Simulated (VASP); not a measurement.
# BaHCl in VASP: a series of runs

Runs on BaHCl. Level: PBE. Tasks: single point, molecular dynamics.

Program: VASP 6.6.1. These are calculated values, not measurements. Logs are shortened: lines on timing, memory, paths and dates and some standing lists are left out, and cuts for length are marked.

## Step 1: The slab as given

The cell holds a slab with vacuum, 6 atoms: a = 4.491 Å, b = 4.508 Å, c = 15.945 Å, α = 90.00°, β = 90.00°, γ = 89.05°.

The cell was built by a generator and needn't be a form met in nature.

## Step 2: Single point, PBE

Contents of INCAR:

```
SYSTEM = BaHCl
  PREC = Accurate
  ENCUT = 520
  EDIFF = 1E-6
  ISMEAR = -1
  SIGMA = 0.1
  LREAL = .FALSE.
  LASPH = .TRUE.
  NELM = 80
  ALGO = Fast
  ISIF = 2
  LWAVE = .FALSE.
  LCHARG = .FALSE.
  GGA = PE
  NBANDS = 27
```

Contents of KPOINTS:

```
Automatic mesh
0
G
  3 3 1
  0 0 0
```

Contents of POSCAR:

```
BaHCl
1.0
   -4.4907750000      0.0000000000      0.0000000000
   -0.0750730000      4.5072560000      0.0000000000
    0.0000000000      0.0000000000    -15.9448370000
Cl Ba H
2 2 2
Direct
    0.7857157709      0.7439060484      0.6466161429
    0.2338989665      0.2252656605      0.7873983284
    0.7472712693      0.7625360086      0.8516536105
    0.2622168856      0.2507155129      0.5856169618
    0.7454749106      0.2393924374      0.9486545394
    0.2100702631      0.7444848928      0.9483467909
```

Potentials or basis: VASP PAW PBE potentials, release 64 (Cl, Ba_sv, H).

Run with:

```bash
cat potpaw_PBE.64/Cl/POTCAR potpaw_PBE.64/Ba_sv/POTCAR potpaw_PBE.64/H/POTCAR > POTCAR
mpirun -np 1 vasp_std > vasp.out
```

OUTCAR:

```text
SYSTEM = BaHCl
   PREC = Accurate
   ENCUT = 520
   EDIFF = 1E-6
   ISMEAR = -1
   LREAL = .FALSE.
   LASPH = .TRUE.
   NELM = 80
   ISIF = 2
   GGA = PE

 ion  position               nearest neighbor table
   1  0.786  0.744  0.647-   4 3.21   3 3.27   4 3.30   4 3.39   4 3.40
   2  0.234  0.225  0.787-   3 3.21   4 3.22   3 3.25   3 3.39   3 3.52
   3  0.747  0.763  0.852-   6 2.59   5 2.65   2 3.21   2 3.25   1 3.27   2 3.39   2 3.52
   4  0.262  0.251  0.586-   1 3.21   2 3.22   1 3.30   1 3.39   1 3.40
   5  0.745  0.239  0.949-   3 2.65
   6  0.210  0.744  0.948-   3 2.59

  LATTYP: Found a simple monoclinic cell.
 ALAT       =     4.4907750000
 B/A-ratio  =     3.5505757915
 C/A-ratio  =     1.0038091790
 COS(beta)  =    -0.0166537221

  Lattice vectors:

 A1 = (  -4.4907750000,   0.0000000000,   0.0000000000)
 A2 = (   0.0000000000,   0.0000000000, -15.9448370000)
 A3 = (   0.0750730000,  -4.5072560000,   0.0000000000)

Analysis of symmetry for initial positions (statically):
=====================================================================
 Subroutine PRICEL returns:
 Original cell was already a primitive cell.

 Routine SETGRP: Setting up the symmetry group for a
 simple monoclinic supercell.

 Subroutine GETGRP returns: Found  1 space group operations
 (whereof  1 operations were pure point group operations)
 out of a pool of  4 trial point group operations.

The static configuration has the point symmetry C_1 .

Analysis of symmetry for dynamics (positions and initial velocities):
=====================================================================
 Subroutine PRICEL returns:
 Original cell was already a primitive cell.

 Routine SETGRP: Setting up the symmetry group for a
 simple monoclinic supercell.

 Subroutine GETGRP returns: Found  1 space group operations
 (whereof  1 operations were pure point group operations)
 out of a pool of  4 trial point group operations.

The dynamic configuration has the point symmetry C_1 .

 Subroutine INISYM returns: Found  1 space group operations
 (whereof  1 operations are pure point group operations),
 and found     1 'primitive' translations

----------------------------------------------------------------------------------------

                                     Primitive cell

[... 78 lines left out ...]
   EDIFF  = 0.1E-05   stopping-criterion for ELM
   LREAL  =      F    real-space projection
   EDIFFG = 0.1E-04   stopping-criterion for IOM
   NSW    =      0    number of steps for IOM
   IBRION =     -1    ionic relax: 0-MD 1-quasi-New 2-CG
   NFREE  =      0    steps in history (QN), initial steepest desc. (CG)
   ISIF   =      2    stress and relaxation
   ISYM   =      2    0-nonsym 1-usesym 2-fastsym
   POTIM  = 0.5000    time-step for ionic-motion
   TEBEG  =    0.0;   TEEND  =   0.0 temperature during run
   PSTRESS=    0.0 pullay stress
   NELECT =      36.0000    total number of electrons
   NUPDOWN=      -1.0000    fix difference up-down
   EMIN   =  10.00;   EMAX   =-10.00  energy-range for DOS
   EFERMI =   0.00;   METHOD = LEGACY
   ISMEAR =    -1;   SIGMA  =   0.10  broadening in eV -4-tet -1-fermi 0-gaus
   EFERMI_NEDOS =   21; number of points for ismear=-14 and -15
   IALGO  =     68    algorithm
   IMIX   =      4    mixing-type and parameters
     AMIX     =   0.40;   BMIX     =  1.00
     AMIX_MAG =   1.60;   BMIX_MAG =  1.00
  volume/ion in A,a.u.               =      53.79       362.99
  Fermi-wavevector in a.u.,A,eV,Ry     =   0.788057  1.489212  8.449685  0.621034
  Thomas-Fermi vector in A             =   1.892922
   LORBIT       =      0    0 simple, 1 ext, 2 COOP (PROOUT), +10 PAW based schemes
   GGA     = PE    functional components
   LHFCALC =     F    Hartree Fock is set to
   AEXX    =    0.0000 exact exchange contribution
   IVDW    =     0    specifies the selected vdW correction
   LEPSILON=     F    determine dielectric tensor
   LRPA    =     F    only Hartree local field effects (RPA)
 non-spin polarized calculation
 RMM-DIIS sequential band-by-band and
  energy-cutoff  :      520.00
  volume of cell :      322.74
 maximum number of plane-waves:      8708
 NGX is ok and might be reduce to    36
   NGX = 17   NGY = 17   NGZ = 59

 number of electron      35.9999999 magnetization

 Free energy of the ion-electron system (eV)
  ---------------------------------------------------
  ext. energy  EPLUGINS =         0.00000000
  ---------------------------------------------------
  free energy    TOTEN  =       -19.34511692 eV

  energy without entropy =      -19.15477238  energy(sigma->0) =      -19.24994465

 E-fermi :  -1.0166     XC(G=0):  -4.9221

 val. band max:       -1.0237158636   @ k =   0.0000   0.0000   0.0000
 cond. band min:      -0.8961591101   @ k =   0.0000   0.3333   0.0000
 fundamental gap:      0.1275567536
 Fermi energy:        -1.0165853274

 k-point     1 :       0.0000    0.0000    0.0000
  band No.  band energies     occupation
      1     -31.0477      2.00000
      2     -28.0544      2.00000
      3     -18.0807      2.00000
      4     -16.6741      2.00000
      5     -16.1230      2.00000
      6     -16.1151      2.00000
[... 139 lines left out ...]
     26       3.8446      0.00000
     27       4.1875      0.00000

------------------------ aborting loop because EDIFF is reached ----------------------------------------

  FORCE on cell =-STRESS in cart. coord.  units (eV):
  Direction    XX          YY          ZZ          XY          YZ          ZX
  --------------------------------------------------------------------------------------
  -------------------------------------------------------------------------------------
  Total       -1.3358000     -1.4327895     -2.4963849      0.0239799     -0.1609080      0.4034022
  in kB       -6.6312961     -7.1127797    -12.3927739      0.1190431     -0.7987938      2.0026049
  external PRESSURE =      -8.7122832 kB  Pullay stress =       0.0000000 kB

 VOLUME and BASIS-vectors are now :
 -----------------------------------------------------------------------------
  energy-cutoff  :      520.00
  volume of cell :      322.74
      direct lattice vectors                 reciprocal lattice vectors
    -4.490775000  0.000000000  0.000000000    -0.222678714 -0.003708944  0.000000000
    -0.075073000  4.507256000  0.000000000     0.000000000  0.221864478  0.000000000
     0.000000000  0.000000000-15.944837000     0.000000000  0.000000000 -0.062716226

 POSITION                                       TOTAL-FORCE (eV/Angst)
 -----------------------------------------------------------------------------------
     -3.58432      3.35298    -10.31019         0.203456      0.021101      0.805843
     -1.06730      1.01533    -12.55494        -0.148749      0.214730      0.918949
     -3.41307      3.43694    -13.57948         0.222595     -0.267389     -1.337937
     -1.19638      1.13004     -9.33757        -0.092756     -0.069261     -1.078561
     -3.36573      1.07900    -15.12614        -0.039980      0.090030      0.362842
     -0.99927      3.35558    -15.12124        -0.144566      0.010790      0.328864
 -----------------------------------------------------------------------------------
    total drift:                               -0.000059      0.000048     -0.001674

  FREE ENERGIE OF THE ION-ELECTRON SYSTEM (eV)
  ---------------------------------------------------
  free  energy   TOTEN  =       -19.3451169208 eV

  energy  without entropy=      -19.1547723769  energy(sigma->0) =      -19.24994465
```

OSZICAR:

```text
N       E                     dE             d eps       ncg     rms          rms(c)
DAV:   1     0.309226102117E+03    0.30923E+03   -0.13276E+04   270   0.102E+03
DAV:   2     0.188602614478E+02   -0.29037E+03   -0.28071E+03   369   0.219E+02
DAV:   3    -0.220000943882E+02   -0.40860E+02   -0.40692E+02   358   0.911E+01
[... 15 lines left out ...]
RMM:  19    -0.193450983824E+02   -0.60788E-05   -0.56479E-05   409   0.211E-02    0.821E-03
RMM:  20    -0.193451100433E+02   -0.11661E-04   -0.27459E-05   389   0.173E-02    0.529E-03
RMM:  21    -0.193451133116E+02   -0.32683E-05   -0.12185E-05   353   0.884E-03    0.381E-03
RMM:  22    -0.193451161558E+02   -0.28442E-05   -0.75021E-06   336   0.692E-03    0.458E-03
RMM:  23    -0.193451169208E+02   -0.76506E-06   -0.35966E-06   292   0.426E-03
   1 F= -.19345117E+02 E0= -.19249945E+02  d E =-.190345E+00
```

It took 45 s on 1 thread of AMD EPYC 9R45 (Zen 5), shared host; peak memory 0.35 GiB.

What came out:

| Item | Value |
| --- | --- |
| Free energy | -19.3451 eV |
| Largest force | 1.382 eV/Å |
| Band gap on the k mesh | none (metal or under the smearing width) |

Forces in eV/Å, atoms in the order of the input:
```
Cl   0.203  0.021  0.806
Cl  -0.149  0.215  0.919
Ba   0.223 -0.267 -1.338
Ba  -0.093 -0.069 -1.079
H   -0.040  0.090  0.363
H   -0.145  0.011  0.329
```

Caveat: the k mesh is coarse (spacing up to 0.47 Å⁻¹), so the values aren't converged. The run has no spin-orbit coupling, so splittings on Ba are missing.

## Step 3: Single point, PBE

Contents of INCAR:

```
PREC = Accurate
ENCUT = 520
EDIFF = 1E-6
ISMEAR = -1
SIGMA = 0.1
LREAL = F
LASPH = T
NELM = 60
ALGO = Fast
ISIF = 2
LWAVE = F
LCHARG = T
GGA = PE
LELF = T
LVHAR = T
NBANDS = 27
```

Contents of KPOINTS:

```
Automatic mesh
0
Gamma
  3 3 1
```

Contents of POSCAR:

```
BaHCl
1.0
   -4.4907750000      0.0000000000      0.0000000000
   -0.0750730000      4.5072560000      0.0000000000
    0.0000000000      0.0000000000    -15.9448370000
Cl Ba H
2 2 2
Direct
    0.7833130391      0.7436679878      0.6463319130
    0.2369653002      0.2262751439      0.7866767782
    0.7469353384      0.7623973433      0.8518082687
    0.2624632752      0.2506558314      0.5857491049
    0.7403625328      0.2406783640      0.9432384916
    0.2040716474      0.7430920276      0.9500601982
```

Potentials or basis: VASP PAW PBE potentials, release 64 (Cl, Ba_sv, H).

Run with:

```bash
cat potpaw_PBE.64/Cl/POTCAR potpaw_PBE.64/Ba_sv/POTCAR potpaw_PBE.64/H/POTCAR > POTCAR
mpirun -np 1 vasp_std > vasp.out
```

It took 53 s on 1 thread of AMD EPYC 9R45 (Zen 5), shared host; peak memory 0.36 GiB.

It converged, with:

```
Free energy            : -19.3853 eV
Largest force          : 1.320 eV/Å
Band gap on the k mesh : none (metal or under the smearing width)
```

Forces on the atoms (eV/Å):
```
Cl   0.183  0.022  0.818
Cl  -0.117  0.199  0.926
Ba   0.226 -0.275 -1.271
Ba  -0.083 -0.068 -1.105
H   -0.042  0.115  0.299
H   -0.167  0.008  0.333
```

Levels at points of the mesh, in eV from the Fermi level:
```csv
k point,band 14,band 15,band 16,band 17,band 18,band 19,band 20,band 21,band 22,band 23
"(0.00, 0.00, 0.00)",-3.95,-3.54,-3.52,-1.07,-0.46,-0.42,-0.03,1.23,2.38,3.20
```

Caveat: the k mesh is coarse (spacing up to 0.47 Å⁻¹), so the values aren't converged. Spin-orbit coupling is left out, which matters for the levels of Ba.

## Step 4: Single point, PBE

Contents of INCAR:

```
SYSTEM = BaHCl
ALGO     = Fast           ! electronic algorithm
EDIFF    = 1E-6           ! SCF threshold, eV
ENCUT    = 520            ! plane-wave cutoff, eV
GGA      = PE             ! functional
ISIF     = 2              ! what is computed and relaxed
ISMEAR   = -1             ! smearing method
LASPH    = .TRUE.         ! aspherical terms in the spheres
LCHARG   = .FALSE.        ! write CHGCAR
LREAL    = .FALSE.        ! projectors in reciprocal space
LWAVE    = .FALSE.        ! write WAVECAR
NBANDS   = 27             ! bands
NELM     = 80             ! most SCF steps
PREC     = Accurate       ! precision mode
SIGMA    = 0.1            ! smearing width, eV
```

Contents of KPOINTS:

```
k-points
0
G
  3 3 1
  0 0 0
```

Contents of POSCAR:

```
BaHCl
1.0
   -4.4907750000      0.0000000000      0.0000000000
   -0.0750730000      4.5072560000      0.0000000000
    0.0000000000      0.0000000000    -15.9448370000
Cl Ba H
2 2 2
Direct
    0.7808460719      0.7434361394      0.6459600057
    0.2400736765      0.2273538490      0.7858554465
    0.7465791027      0.7622344948      0.8519982362
    0.2627162264      0.2505899376      0.5859132959
    0.7357723999      0.2433724643      0.9365918259
    0.2001398104      0.7417998889      0.9504263355
```

Run with:

```bash
cat potpaw_PBE.64/Cl/POTCAR potpaw_PBE.64/Ba_sv/POTCAR potpaw_PBE.64/H/POTCAR > POTCAR
mpirun -np 1 vasp_std > vasp.out
```

Run time: 56 s. Hardware: 1 thread of AMD EPYC 9R45 (Zen 5), shared host; peak memory 0.36 GiB.

The run converged. Its results:

```
Free energy            : -19.4370 eV
Largest force          : 1.231 eV/Å
Band gap on the k mesh : none (metal or under the smearing width)
```

Forces in eV/Å, atoms in the order of the input:
```
Cl   0.163  0.023  0.838
Cl  -0.083  0.185  0.949
Ba   0.228 -0.278 -1.177
Ba  -0.073 -0.068 -1.147
H   -0.041  0.137  0.217
H   -0.194  0.001  0.321
```

Levels at points of the mesh, in eV from the Fermi level:
```tsv
k point	band 14	band 15	band 16	band 17	band 18	band 19	band 20	band 21	band 22	band 23
(0.00, 0.00, 0.00)	-3.90	-3.47	-3.44	-1.04	-0.44	-0.40	-0.08	1.24	2.39	3.37
```

Caveat: the k mesh is coarse (spacing up to 0.47 Å⁻¹), so the values aren't converged. Spin-orbit coupling is left out, which matters for the levels of Ba.

(Continued in part 2 of 2.)
